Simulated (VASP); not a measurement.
## From an unnamed-code input to VASP: CaTiO3 (strained cubic perovskite)

Unnamed-code input

```yaml
crystal:
  lattice:
    - [3.8520182937, 0.0, 0.0]
    - [0.0, 3.8520182937, 0.0]
    - [0.0, 0.0, 3.9290586596]
  atoms:
    - { symbol: Ca, position: [0.0, 0.0, 0.0] }
    - { symbol: Ti, position: [0.5, 0.5, 0.5] }
    - { symbol: O, position: [0.5, 0.5, 0.0] }
    - { symbol: O, position: [0.5, 0.0, 0.5] }
    - { symbol: O, position: [0.0, 0.5, 0.5] }
kpoints:
  mp_grid: { grid: [6, 6, 6] }
  band_path:
    path: [[0.0, 0.0, 0.0], [0.0, 0.5, 0.0], [0.5, 0.5, 0.0], [0.5, 0.5, 0.5]]
    npoints: 1
hamiltonian:
  xc: pbe
scf:
  occupations: { method: fermi_dirac, width: 0.02 }
  n_extra_bands: 5
output:
  forces: true
  stress: true
  eigenvalues: true
  write_density: true
  write_potential: true
  elf: true
  volumetric_format: npy
```

Problem. Write VASP inputs for this cell and level of theory.

Solution. 

INCAR

```
EDIFF = 1E-7
GGA = PE
ISIF = 2
LREAL = .FALSE.
NELM = 120
LWAVE = .FALSE.
LCHARG = .FALSE.
ISMEAR = -1
ENCUT = 520
SIGMA = 0.02
NBANDS = 28
NSW = 0
LASPH = .TRUE.
IBRION = -1
PREC = Accurate
```

KPOINTS

```
KPOINTS created by Atomic Simulation Environment
0
Gamma
6 6 6
0 0 0
```

KPOINTS_OPT

```
special points
4
Reciprocal
0.0000000000 0.0000000000 0.0000000000 1
0.0000000000 0.5000000000 0.0000000000 1
0.5000000000 0.5000000000 0.0000000000 1
0.5000000000 0.5000000000 0.5000000000 1
```

POSCAR

```
Ca Ti O
 1.0000000000000000
     3.8520182937000000    0.0000000000000000    0.0000000000000000
     0.0000000000000000    3.8520182937000000    0.0000000000000000
     0.0000000000000000    0.0000000000000000    3.9290586595999999
 Ca  Ti  O
   1   1   3
Cartesian
  0.0000000000000000  0.0000000000000000  0.0000000000000000
  1.9260091468500000  1.9260091468500000  1.9645293298000004
  1.9260091468500000  1.9260091468500000  0.0000000000000000
  1.9260091468500000  0.0000000000000000  1.9645293298000004
  0.0000000000000000  1.9260091468500000  1.9645293298000004
```

VASP ran with the recommended PBE PAW datasets (40 valence electrons in the cell). Other inputs would serve too.

|  | unnamed code | VASP |
| --- | --- | --- |
| gap between bands v and c | 1.85 eV | 1.83 eV |
| least direct gap | 2.33 eV | 2.31 eV |
| pressure | 0.8 GPa | 1.2 GPa |

Each program uses its own PAW datasets. VASP's cell holds 40 valence electrons and the unnamed code's 40. The unnamed code's stress includes a Pulay correction; VASP's doesn't.

Timing: the PBE single point behind this (5 atoms in its input) took 61 s of wall time on one MPI rank of Intel Xeon Platinum 8488C. Command: `mpirun -np 1 vasp_std`. The host was shared with other jobs.
